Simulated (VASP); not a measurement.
## LaAs in VASP 6.6.1, single-point calculation

INCAR

```
NSW = 0
ALGO = VeryFast
SIGMA = 0.02
LREAL = .FALSE.
NBANDS = 12
IBRION = -1
NELM = 78
ISMEAR = -1
EDIFF = 1E-7
METAGGA = MS2
LASPH = .TRUE.
LWAVE = .FALSE.
LCHARG = .FALSE.
ISIF = 2
PREC = Accurate
ENCUT = 520
```

KPOINTS

```
KPOINTS created by Atomic Simulation Environment
0
Gamma
6 6 6
0 0 0
```

POSCAR

```
La As
 1.0000000000000000
     0.0000000000000000    3.4001315603000002    3.5075757176000000
     3.4001315603000002    0.0000000000000000    3.5075757176000000
     3.4001315603000002    3.4001315603000002    0.0000000000000000
 La  As
   1   1
Cartesian
  0.0000000000000000  0.0000000000000000  0.0000000000000000
  1.7000657801500001  1.7000657801500001  1.7537878588000000
```

The recommended PBE PAW datasets give the neutral cell 16 valence electrons.

Command

```
mpirun -np 1 vasp_std
```

OSZICAR

```
N       E                     dE             d eps       ncg     rms          rms(c)
RMM:   1     0.163442749081E+03    0.16344E+03   -0.37014E+03   360   0.112E+03
RMM:   2     0.816766655629E+02   -0.81766E+02   -0.80771E+02   360   0.263E+02
RMM:   3     0.602612245302E+02   -0.21415E+02   -0.17567E+02   360   0.252E+02
RMM:   4     0.548444724480E+02   -0.54168E+01   -0.56287E+00   360   0.365E+02
RMM:   5     0.493296256715E+02   -0.55148E+01    0.32635E+01   360   0.344E+02
RMM:   6     0.522314428769E+02    0.29018E+01    0.10770E+02   360   0.373E+02
RMM:   7     0.467060421629E+02   -0.55254E+01    0.12326E+01   360   0.387E+02
RMM:   8     0.497791263064E+02    0.30731E+01    0.61912E+01   360   0.413E+02
RMM:   9     0.415529145971E+02   -0.82262E+01   -0.52733E+01  1338   0.420E+02
RMM:  10     0.420103553175E+02    0.45744E+00   -0.49165E+01  1367   0.698E+01
...
RMM:  70     0.512402945779E+02   -0.43050E-02   -0.95515E-02  1376   0.357E+00    0.126E+00
RMM:  71     0.512358482609E+02   -0.44463E-02   -0.85162E-02  1397   0.345E+00    0.127E+00
RMM:  72     0.512111665796E+02   -0.24682E-01   -0.15943E-01  1436   0.419E+00    0.101E+00
RMM:  73     0.512126453546E+02    0.14788E-02    0.11727E-02  1399   0.364E+00    0.981E-01
RMM:  74     0.511942416544E+02   -0.18404E-01   -0.18182E-01  1414   0.372E+00    0.895E-01
RMM:  75     0.511923723234E+02   -0.18693E-02   -0.48216E-02  1419   0.342E+00    0.886E-01
RMM:  76     0.511845121385E+02   -0.78602E-02   -0.11475E-01  1406   0.334E+00    0.889E-01
RMM:  77     0.511816301510E+02   -0.28820E-02   -0.63925E-02  1419   0.333E+00    0.879E-01
RMM:  78     0.511295011579E+02   -0.52129E-01   -0.40963E-01  1440   0.523E+00
   1 F= 0.51129501E+02 E0= 0.51136576E+02  d E =-.141497E-01
```

Standard output (part)

```
POSCAR found type information on POSCAR LaAs
 POSCAR found :  2 types and       2 ions
 LDA part: xc-table for (None), standard interpolation
 POSCAR, INCAR and KPOINTS ok, starting setup
 WAVECAR not read
 entering main loop
|     The electronic self-consistency was not achieved in the given           |
|     number of steps (NELM). The forces and other quantities evaluated       |
|     might not be reliable so examine the results carefully. If you find     |
|     spurious results, we suggest increasing NELM, if you were close to      |
|     convergence or switching to a different ALGO or adjusting the           |
|     density mixing parameters otherwise.                                    |
```

It didn't converge.

The run took about 13 min on one core of a shared host (Intel Xeon Platinum 8488C) and held 0.24 GiB at most.
